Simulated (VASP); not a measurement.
Runs of VASP 6.6.1 on Si3As. All rows change the cell; the cell of one of them follows. Symmetry: P6/mmm, No. 191, hexagonal system. Conventional cell: a = 4.693 Å, b = 4.693 Å, c = 4.860 Å, α = 90.00°, β = 90.00°, γ = 120.00°. Around Si (site symmetry 6/mmm) lie 2 As at 2.43 Å. Around Si (site symmetry -6m2) lie 3 Si at 2.71 Å and 3 As at 2.71 Å. As (site symmetry 6/mmm) has 8 Si at 2.43 to 2.71 Å as nearest neighbours. The cell was built by a generator and needn't be a form met in nature.

```tsv
task	cell	k mesh	cutoff (eV)	gap on the mesh (eV)	pressure (GPa)	relaxed volume (Å³/atom)
single point	species swapped into the Li3N type (P6/mmm, No. 191)	6 × 6 × 4	520	none	0.3	-
relaxation of cell and atoms	relaxed from: species swapped into the Li3N type (P6/mmm, No. 191)	12 × 12 × 10	600	none	0.0	(a)
relaxation of cell and atoms	relaxed from: species swapped into the Li3N type (P6/mmm, No. 191)	6 × 6 × 4	600	none	-0.2	23.41
single point	species swapped into the Li3N type (P6/mmm, No. 191)	12 × 12 × 10	520	none	0.1	-
```

Alike in all rows: level PBE; potentials or basis VASP PAW PBE potentials, release 64 (Si, As); no spin polarisation; smearing gaussian 0.1 eV.

Problem. Fill in the values left out.

Solution. (a) 22.63.

Caveats: the volume moved by over 15 % at a fixed basis, so the end points are rough (some runs).

A k mesh can miss the band edges, and the runs leave out spin-orbit coupling on As.

A gap of «none» marks a metal or a gap under the smearing width.

Wall times with 4 atoms in the input: PBE single point (2 runs), 26 s to 2.6 min each; PBE cell relaxation (2 runs), 97 s to 7.1 min each. They ran on one MPI rank of Intel Xeon Platinum 8488C (Sapphire Rapids). Launch command: `mpirun -np 1 vasp_std > vasp.out`. Each time covers all that its run computed. The hosts were shared with other jobs.
